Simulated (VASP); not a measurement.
```
CELL_PARAMETERS angstrom
     -2.82404     5.24218     2.59521
      2.82404    -5.24218     2.59521
      2.82404     5.24218    -2.59521
ATOMIC_POSITIONS crystal
  Be 0.25000 0.25000 0.00000
  Be 0.75000 0.75000 0.00000
  Cl 0.60438 0.30521 0.90959
  Cl 0.39562 0.69479 0.09041
  Cl 0.89562 0.80521 0.70083
  Cl 0.10438 0.19479 0.29917
```

Method: PBEsol GGA, VASP's PBE PAW potentials (set 64) (plane waves; VASP). Numerical set-up: 400 eV cut-off, 7×7×7 Γ-centred mesh, tetrahedra with Blöchl corrections, potentials Be Cl.

The cores are frozen, which limits the accuracy of field gradients. Without a dispersion term in the relaxation, distances and binding between the weakly bound layers, chains or molecules are unreliable, and so is what depends on them.

**Question.** Give the principal components of the electric field gradient (V/Å²) and the asymmetry η at each nucleus, with |Vzz| ≥ |Vxx| ≥ |Vyy| and η = (Vyy − Vxx)/Vzz.

**Answer.** 
| atom | Vxx | Vyy | Vzz | η |
|---|---|---|---|---|
| Be1 | 0.4 | 0.3 | -0.7 | 0.11 |
| Be2 | 0.4 | 0.3 | -0.7 | 0.11 |
| Cl3 | 50.1 | 49.8 | -100.0 | 0.00 |
| Cl4 | 50.1 | 49.8 | -100.0 | 0.00 |
| Cl5 | 50.1 | 49.8 | -100.0 | 0.00 |
| Cl6 | 50.1 | 49.8 | -100.0 | 0.00 |

The structure comes from a computed database's BeCl2 entry (Ibam). It was relaxed first, which changed the volume by +10 %.
